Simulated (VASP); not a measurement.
# CdCO3 (P1) in VASP: single point with r2SCAN

Aim: the single point of CdCO3 with r2SCAN.

Everything below comes from runs of VASP 6.6.1. Logs are shortened: lines on timing, memory, paths and dates and some standing lists are left out, and cuts for length are marked.

## (1) The crystal as given

The typed cell holds 10 atoms: a = 5.052 Å, b = 5.102 Å, c = 6.021 Å, α = 67.37°, β = 114.59°, γ = 120.31°.

The cell was built by a generator and needn't be a form met in nature.

## (2) Single point, r2SCAN

POSCAR reads:

```
CdCO3
1.0
    5.0523782800     -0.0277234300      0.0168352000
   -2.5501980000      4.4176722400     -0.1101648100
   -2.5160703800      1.3553328200      5.2994895100
Cd C O
2 2 6
Direct
    0.0026690000      0.9937020000      0.0084830000
    0.5070140000      0.5127010000      0.5025070000
    0.2478840000      0.7506610000      0.7461550000
    0.7451480000      0.2491750000      0.2439350000
    0.5121980000      0.7342930000      0.7481140000
    0.2710300000      0.0371390000      0.7554680000
    0.9609200000      0.4691290000      0.7417500000
    0.4818620000      0.2341670000      0.2587450000
    0.7464370000      0.9955490000      0.2395250000
    0.0320110000      0.5290340000      0.2528700000
```

INCAR.step1 reads:

```
SYSTEM = CdCO3
  PREC = Accurate
  ENCUT = 520
  ISMEAR = -5
  SIGMA = 0.0941
  LREAL = .False.
  LASPH = .True.
  NELM = 100
  NBANDS = 45
  GGA = PE
  ALGO = Normal
  EDIFF = 1E-4
  LWAVE = .True.
  LCHARG = .False.
```

INCAR.step2 reads:

```
SYSTEM = CdCO3
  PREC = Accurate
  ENCUT = 520
  EDIFF = 1E-7
  ISMEAR = -1
  SIGMA = 0.0941
  LREAL = .False.
  LASPH = .True.
  NELM = 100
  ALGO = Normal
  ISIF = 2
  LWAVE = .False.
  LCHARG = .False.
  METAGGA = R2SCAN
  LMIXTAU = .True.
  LORBIT = 11
  NBANDS = 45
  ISTART = 1
```

KPOINTS reads:

```
Automatic mesh
0
Gamma
  4 4 4
  0 0.5 0
```

Potentials or basis: VASP PAW PBE potentials, release 64 (Cd, C, O).

Launch:

```bash
> cat potpaw_PBE.64/Cd/POTCAR potpaw_PBE.64/C/POTCAR potpaw_PBE.64/O/POTCAR > POTCAR
> cp INCAR.step1 INCAR
> mpirun -np 1 vasp_std > vasp.out
> cp INCAR.step2 INCAR
> mpirun -np 1 vasp_std > vasp.out
```

OUTCAR:

```text
SYSTEM = CdCO3
   PREC = Accurate
   ENCUT = 520
   EDIFF = 1E-7
   ISMEAR = -1
   LREAL = .False.
   LASPH = .True.
   NELM = 100
   ISIF = 2
   METAGGA = R2SCAN
   LORBIT = 11
   ISTART = 1

 ion  position               nearest neighbor table
   1  0.003  0.994  0.008-   8 2.24   9 2.27  10 2.30   6 2.32   5 2.32   7 2.40
   2  0.507  0.513  0.503-   5 2.17   7 2.21  10 2.26   6 2.32   8 2.34   9 2.37
   3  0.248  0.751  0.746-   5 1.37   6 1.43   7 1.44
   4  0.745  0.249  0.244-   9 1.31   8 1.33  10 1.43
   5  0.512  0.734  0.748-   3 1.37   2 2.17   1 2.32
   6  0.271  0.037  0.755-   3 1.43   1 2.32   2 2.32
   7  0.961  0.469  0.742-   3 1.44   2 2.21   1 2.40
   8  0.482  0.234  0.259-   4 1.33   1 2.24   2 2.34
   9  0.746  0.996  0.240-   4 1.31   1 2.27   2 2.37
  10  0.032  0.529  0.253-   4 1.43   2 2.26   1 2.30

  LATTYP: Found a triclinic cell.
 ALAT       =     6.0209738645
 B/A-ratio  =     1.2877034259
 C/A-ratio  =     0.8391470389
 COS(alpha) =     0.0036200961
 COS(beta)  =     0.4161780439
 COS(gamma) =     0.7585732554

  Lattice vectors:

 A1 = (  -2.5160703800,   1.3553328200,   5.2994895100)
 A2 = (  -0.0138901000,   5.7452816300,   5.2061599000)
 A3 = (  -5.0523782800,   0.0277234300,  -0.0168352000)

Analysis of symmetry for initial positions (statically):
=====================================================================
 Subroutine PRICEL returns:
 Original cell was already a primitive cell.

 Routine SETGRP: Setting up the symmetry group for a
 triclinic supercell.

 Subroutine GETGRP returns: Found  1 space group operations
 (whereof  1 operations were pure point group operations)
 out of a pool of  2 trial point group operations.

The static configuration has the point symmetry C_1 .

Analysis of symmetry for dynamics (positions and initial velocities):
=====================================================================
 Subroutine PRICEL returns:
 Original cell was already a primitive cell.

 Routine SETGRP: Setting up the symmetry group for a
 triclinic supercell.

 Subroutine GETGRP returns: Found  1 space group operations
 (whereof  1 operations were pure point group operations)
 out of a pool of  2 trial point group operations.

The dynamic configuration has the point symmetry C_1 .

 Subroutine INISYM returns: Found  1 space group operations
 (whereof  1 operations are pure point group operations),
 and found     1 'primitive' translations

----------------------------------------------------------------------------------------

                                     Primitive cell

  volume of cell :     118.7842

  direct lattice vectors                    reciprocal lattice vectors
     5.052378280 -0.027723430  0.016835200     0.198348859  0.116109093  0.064476630
    -2.550198000  4.417672240 -0.110164810     0.001428955  0.225765515 -0.057060602
    -2.516070380  1.355332820  5.299489510    -0.000600402  0.004324321  0.187306428

  length of vectors
     5.052482390  5.102104874  6.020973864     0.238706571  0.232869109  0.187357301

  position of ions in fractional coordinates (direct lattice)
     0.002669000  0.993702000  0.008483000
     0.507014000  0.512701000  0.502507000
     0.247884000  0.750661000  0.746155000
     0.745148000  0.249175000  0.243935000
     0.512198000  0.734293000  0.748114000
     0.271030000  0.037139000  0.755468000
     0.960920000  0.469129000  0.741750000
     0.481862000  0.234167000  0.258745000
     0.746437000  0.995549000  0.239525000
     0.032011000  0.529034000  0.252870000

  ion indices of the primitive-cell ions
   primitive index   ion index
                 1           1
                 2           2
                 3           3
                 4           4
                 5           5
                 6           6
                 7           7
                 8           8
                 9           9
                10          10

----------------------------------------------------------------------------------------

 KPOINTS: Automatic mesh

Automatic generation of k-mesh.
 Grid dimensions read from file:
 generate k-points for:    4    4    4

 Generating k-lattice:

  Cartesian coordinates                     Fractional coordinates (reciprocal lattice)
     0.049587215  0.029027273  0.016119157     0.250000000 -0.000000000 -0.000000000
     0.000357239  0.056441379 -0.014265150     0.000000000  0.250000000  0.000000000
    -0.000150100  0.001081080  0.046826607    -0.000000000  0.000000000  0.250000000

  Length of vectors
     0.059676643  0.058217277  0.046839325

  Shift w.r.t. Gamma in fractional coordinates (k-lattice)
     0.000000000  0.500000000  0.000000000

 Subroutine IBZKPT returns following result:
 ===========================================

 Found     32 irreducible k-points:

 Following reciprocal coordinates:
            Coordinates               Weight
  0.000000  0.125000  0.000000      2.000000
  0.250000  0.125000 -0.000000      2.000000
  0.500000  0.125000 -0.000000      2.000000
 -0.250000  0.125000  0.000000      2.000000
  0.000000  0.375000  0.000000      2.000000
  0.250000  0.375000 -0.000000      2.000000
[... 16 lines left out ...]
  0.500000 -0.125000  0.250000      2.000000
 -0.250000 -0.125000  0.250000      2.000000
 [... further k-points ...]
   k-points           NKPTS =     32   k-points in BZ     NKDIM =     32   number of bands    NBANDS=     45
   number of dos      NEDOS =    301   number of ions     NIONS =     10
   total plane-waves  NPLWV =  76800
   dimension x,y,z NGX =    40 NGY =   40 NGZ =   48
   dimension x,y,z NGXF=    80 NGYF=   80 NGZF=   96
   ions per type =               2   2   6
   NGX,Y,Z   is equivalent  to a cutoff of  13.16, 13.03, 13.25 a.u.
   NGXF,Y,Z  is equivalent  to a cutoff of  26.32, 26.07, 26.51 a.u.
 SYSTEM =  CdCO3
   PREC   = accura    normal or accurate (medium, high low for compatibility)
   ISTART =      1    job   : 0-new  1-cont  2-samecut
   ICHARG =      0    charge: 1-file 2-atom 10-const
   ISPIN  =      1    spin polarized calculation?
   LNONCOLLINEAR =      F non collinear calculations
   LSORBIT =      F    spin-orbit coupling
   LASPH  =      T    aspherical Exc in radial PAW
   ENCUT  =  520.0 eV  38.22 Ry    6.18 a.u.   9.39  9.49 11.20*2*pi/ulx,y,z
   NELM   =    100;   NELMIN=  2; NELMDL=  0     # of ELM steps
   EDIFF  = 0.1E-06   stopping-criterion for ELM
   LREAL  =      F    real-space projection
   EDIFFG = 0.1E-05   stopping-criterion for IOM
   NSW    =      0    number of steps for IOM
   IBRION =     -1    ionic relax: 0-MD 1-quasi-New 2-CG
   NFREE  =      0    steps in history (QN), initial steepest desc. (CG)
   ISIF   =      2    stress and relaxation
   ISYM   =      2    0-nonsym 1-usesym 2-fastsym
   POTIM  = 0.5000    time-step for ionic-motion
   TEBEG  =    0.0;   TEEND  =   0.0 temperature during run
   PSTRESS=    0.0 pullay stress
   NELECT =      68.0000    total number of electrons
   NUPDOWN=      -1.0000    fix difference up-down
   EMIN   =  10.00;   EMAX   =-10.00  energy-range for DOS
   EFERMI =   0.00;   METHOD = LEGACY
   ISMEAR =    -1;   SIGMA  =   0.09  broadening in eV -4-tet -1-fermi 0-gaus
   EFERMI_NEDOS =   21; number of points for ismear=-14 and -15
   IALGO  =     38    algorithm
   IMIX   =      4    mixing-type and parameters
     AMIX     =   0.40;   BMIX     =  1.00
     AMIX_MAG =   1.60;   BMIX_MAG =  1.00
  volume/ion in A,a.u.               =      11.88        80.16
  Fermi-wavevector in a.u.,A,eV,Ry     =   1.359330  2.568761 25.140542  1.847778
  Thomas-Fermi vector in A             =   2.486087
   LORBIT       =     11    0 simple, 1 ext, 2 COOP (PROOUT), +10 PAW based schemes
   METAGGA = R2SCAN    functional components
   LHFCALC =     F    Hartree Fock is set to
   AEXX    =    0.0000 exact exchange contribution
   IVDW    =     0    specifies the selected vdW correction
   LEPSILON=     F    determine dielectric tensor
   LRPA    =     F    only Hartree local field effects (RPA)
 non-spin polarized calculation
  energy-cutoff  :      520.00
  volume of cell :      118.78
 maximum number of plane-waves:      3217
 NGX is ok and might be reduce to    40
   NGX = 19   NGY = 19   NGZ = 23

 number of electron      68.0000003 magnetization

 Free energy of the ion-electron system (eV)
  ---------------------------------------------------
  ext. energy  EPLUGINS =         0.00000000
  ---------------------------------------------------
  free energy    TOTEN  =      -108.91398377 eV

  energy without entropy =     -108.91398377  energy(sigma->0) =     -108.91398377

 E-fermi :   2.2448     XC(G=0): -10.9665

 val. band max:        0.4313667849   @ k =   0.5000   0.1250   0.5000
 cond. band min:       3.9586570814   @ k =   0.0000   0.1250   0.0000
 fundamental gap:      3.5272902965
 Fermi energy:         2.2447676156

 k-point     1 :       0.0000    0.1250    0.0000
  band No.  band energies     occupation
      1     -21.9577      2.00000
      2     -21.1278      2.00000
      3     -19.2770      2.00000
      4     -18.7275      2.00000
      5     -18.5426      2.00000
      6     -18.3681      2.00000
[... 37 lines left out ...]
     44      11.8681      0.00000
     45      12.2489      0.00000
[... 1063 lines left out ...]
      5     -18.5513      2.00000
      6     -18.4713      2.00000
[... 37 lines left out ...]
     44      12.3581      0.00000
     45      12.5243      0.00000

 [... further k-points ...]
[... 5 lines left out ...]
  --------------------------------------------------------------------------------------
  -------------------------------------------------------------------------------------
  Total      -13.9396095    -19.5012477      2.0715943     -1.9420410      1.5725483     -0.1298035
  in kB     -188.0192775   -263.0353826     27.9419355    -26.1945037     21.2107367     -1.7508062
  external PRESSURE =    -141.0375749 kB  Pullay stress =       0.0000000 kB

 VOLUME and BASIS-vectors are now :
 -----------------------------------------------------------------------------
  energy-cutoff  :      520.00
  volume of cell :      118.78
      direct lattice vectors                 reciprocal lattice vectors
     5.052378280 -0.027723430  0.016835200     0.198348859  0.116109093  0.064476630
    -2.550198000  4.417672240 -0.110164810     0.001428955  0.225765515 -0.057060602
    -2.516070380  1.355332820  5.299489510    -0.000600402  0.004324321  0.187306428

 POSITION                                       TOTAL-FORCE (eV/Angst)
 -----------------------------------------------------------------------------------
     -2.54200      4.40127     -0.06447        -0.006574     -0.075519     -0.406041
     -0.01021      2.93195      2.61508         0.186581     -0.556345     -0.726638
     -2.53931      4.32059      3.87572        -0.174619     -0.225985      0.239050
      2.51557      1.41073      1.27783         0.556298      1.355588      0.792247
     -1.16708      4.24361      3.89235        -4.798557      1.028380      0.523687
     -0.62618      1.18046      4.00407         2.054165     -5.449513     -0.094558
      1.79226      3.05114      3.89539         2.738721      4.996812      0.263014
      1.18636      1.37180      1.35353         2.847621      0.951179     -0.229161
      0.62977      4.70195      1.17225        -0.790489      1.874042      0.041444
     -1.82365      2.67893      1.28234        -2.613146     -3.898640     -0.403044
 -----------------------------------------------------------------------------------
    total drift:                               -0.000534     -0.000258     -0.000195

  FREE ENERGIE OF THE ION-ELECTRON SYSTEM (eV)
  ---------------------------------------------------
  free  energy   TOTEN  =      -108.9139837721 eV

  energy  without entropy=     -108.9139837676  energy(sigma->0) =     -108.91398377

 total charge

# of ion       s       p       d       tot
------------------------------------------
    1        0.258   0.217   9.685  10.160
    2        0.266   0.235   9.692  10.194
    3        0.814   1.409   0.000   2.223
    4        0.831   1.527   0.000   2.358
    5        1.570   3.512   0.000   5.082
    6        1.573   3.447   0.000   5.020
    7        1.573   3.445   0.000   5.019
    8        1.571   3.549   0.000   5.119
    9        1.572   3.568   0.000   5.140
   10        1.568   3.471   0.000   5.039
--------------------------------------------------
tot         11.596  24.380  19.377  55.353
```

It took 7.5 min on 1 thread of AMD EPYC 9R45 (Zen 5), shared host; peak memory 0.34 GiB.

What came out:

```
Free energy                                           : -108.9140 eV
Pressure                                              : -14.1 GPa
Largest force                                         : 5.825 eV/Å
Band gap on the k mesh                                : 3.53 eV, indirect (least direct gap 3.97 eV)
Valence electrons inside the program's atomic spheres : Cd 10.16, 10.19; C 2.22, 2.36; O 5.08, 5.02, 5.12, 5.14, 5.04
```

Forces on the atoms (eV/Å):
```
Cd  -0.007 -0.076 -0.406
Cd   0.187 -0.556 -0.727
C   -0.175 -0.226  0.239
C    0.556  1.356  0.792
O   -4.799  1.028  0.524
O    2.054 -5.450 -0.095
O    2.739  4.997  0.263
O    2.848  0.951 -0.229
O   -0.790  1.874  0.041
O   -2.613 -3.899 -0.403
```

Stress tensor (GPa, compression positive):
```
-18.80  -2.62  -0.18
 -2.62 -26.30   2.12
 -0.18   2.12   2.79
```

Caveat: the PAW data sets were made with another functional, which shifts forces and pressure a little. A k mesh can miss the band edges.
